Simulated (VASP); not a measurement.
Ge$_{2}$Pt (space group Pnnm): the measured cell of entry 1539277 of the Crystallography Open Database is

```
CELL_PARAMETERS angstrom
      5.77900     0.00000     0.00000
      0.00000     6.19700     0.00000
      0.00000     0.00000     2.91400
ATOMIC_POSITIONS crystal
  Pt 0.00000 0.00000 0.00000
  Pt 0.50000 0.50000 0.50000
  Ge 0.17000 0.62500 0.00000
  Ge 0.83000 0.37500 0.00000
  Ge 0.33000 0.12500 0.50000
  Ge 0.67000 0.87500 0.50000
```

Computed with PBEsol GGA, VASP's PBE PAW potentials (set 64) (plane waves; VASP 6.6.1). Settings: 400 eV cut-off, 6×6×12 Γ-centred mesh, tetrahedra with Blöchl corrections, potentials Pt Ge_d.

The calculation is for a static lattice at zero pressure; the measurement, whose temperature isn't given here, holds thermal and zero-point expansion. The entry's conditions were not checked, so it may have been measured under pressure.

**Question.** How far does the relaxed conventional cell lie from the measured one?

**Answer.** 
|  | measured | computed | difference |
|---|---|---|---|
| a (Å) | 5.779 | 5.781 | +0.0 % |
| b (Å) | 6.197 | 6.198 | +0.0 % |
| c (Å) | 2.914 | 2.914 | +0.0 % |
| V (Å³/atom) | 17.39 | 17.40 | +0.1 % |

The structure comes from a measured Ge2Pt entry (Pnnm) of the Crystallography Open Database, whose conditions weren't checked. It was relaxed first. Symmetry was kept, so distortions that lower it aren't found.
